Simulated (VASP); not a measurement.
All values below come from PBE GGA, VASP's PBE PAW potentials (set 64) (plane waves; VASP 6.6.1).

VASP input:

INCAR:
```
# general
SYSTEM   =  InN
PREC     =  Accurate
ENCUT    =  400
LREAL    =  .FALSE.
LASPH    =  .TRUE.

# electronic loop
EDIFF    =  1E-6
NELM     =  100
ALGO     =  Normal
LMAXMIX  =  4

# smearing
ISMEAR   =  -1
SIGMA    =  0.1

# functional
GGA      =  PE

# ions
ISIF     =  2

# output
LWAVE    =  .FALSE.
LCHARG   =  .FALSE.
```

### POSCAR
```
InN
3.5903870
  1.0000000000   0.0000000000   0.0000000000
 -0.4999998607   0.8660253059   0.0000000000
  0.0000000000   0.0000000000   1.6145237268
In N
2 2
Cart
  0.5000005464   0.2886748133   0.8080368348
 -0.0000004072   0.5773504926   0.0007749714
  0.5000005464   0.2886748133   1.4200059082
 -0.0000004072   0.5773504926   0.6127440448
```

**KPOINTS**
```
Automatic mesh
0
Gamma
14 14 8
0.5 0.5 0.5
```

POTCAR, in this order: In_d N (PBE.64 set). Program: vasp_std.

Q: What will the output report for the number of irreducible k-points (NKPTS), largest plane-wave count, number of space-group operations, FFT grid (NGX, NGY, NGZ)?

A: 
| Property | Value |
|---|---|
| number of irreducible k-points (NKPTS) | 224 |
| largest plane-wave count | 1189 |
| number of space-group operations | 12 |
| FFT grid (NGX, NGY, NGZ) | 24 × 24 × 40 |

The structure comes from a computed database's InN entry; how it stands against other phases isn't given here. The cell was not relaxed at this level. The run is one of a series of settings (KPOINTS 14×14×8 Γ-centred mesh shifted by (0.5, 0.5, 0.5) against the base run), some of them coarse on purpose.
